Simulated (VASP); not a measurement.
Write the native input for VASP 6.6.1 that does the following.

* Task: relaxation of the atoms
* Functional: r2SCAN
* Potentials or basis: VASP PAW PBE potentials, release 64 (Sn_d, Bi_d, O)
* Cutoff: 520 eV
* k mesh: 6 × 6 × 5
* Occupations: gaussian, width 0.05 eV
* Spin: no spin polarisation
* Further INCAR settings: ALGO = Normal; EDIFF = 1e-07; IBRION = 2; EDIFFG = -0.02; NSW = 40

The structure of SnBi2O lies in POSCAR:

```
SnBi2O
1.0
    4.7061935300      0.0000000000      0.0000000000
    0.4892613100      4.7432073100      0.0000000000
    2.0725414400      0.0189179900      5.3086355000
Sn Bi O
1 2 1
Direct
    0.0000000000      0.5000000000      0.5000000000
    0.5000000000      0.0000000000      0.0000000000
    0.5000000000      0.5000000000      0.0000000000
    0.5000000000      0.5000000000      0.5000000000
```

The cell was built by a generator and needn't be a form met in nature.

One way to write it, as run:

INCAR

```
SYSTEM = SnBi2O
  PREC = Accurate
  ENCUT = 520
  EDIFF = 1E-7
  ISMEAR = 0
  SIGMA = 0.05
  LREAL = .FALSE.
  LASPH = .TRUE.
  NELM = 80
  ALGO = Normal
  ISIF = 2
  LWAVE = .FALSE.
  LCHARG = .FALSE.
  METAGGA = R2SCAN
  LMIXTAU = .TRUE.
  IBRION = 2
  NSW = 40
  EDIFFG = -0.02
```

KPOINTS

```
Automatic mesh
0
G
  6 6 5
  0 0 0
```

Potentials or basis: VASP PAW PBE potentials, release 64 (Sn_d, Bi_d, O).

Launch:

```sh
$ cat potpaw_PBE.64/Sn_d/POTCAR potpaw_PBE.64/Bi_d/POTCAR potpaw_PBE.64/O/POTCAR > POTCAR
$ mpirun -np 1 vasp_std > vasp.out
```

It gave:

```
Pressure after relaxing : 18.0 GPa
Band gap on the k mesh  : none (metal or under the smearing width)
```

Caveat: the relaxation stopped at its first step, so nothing moved; the PAW data sets were made with another functional, which shifts forces and pressure a little; spin-orbit coupling is left out, which moves the levels of the heavy elements.

Wall time 10 min on 1 thread of Intel(R) Xeon(R) 6975P-C (Granite Rapids) (shared host), peak memory 0.45 GiB.
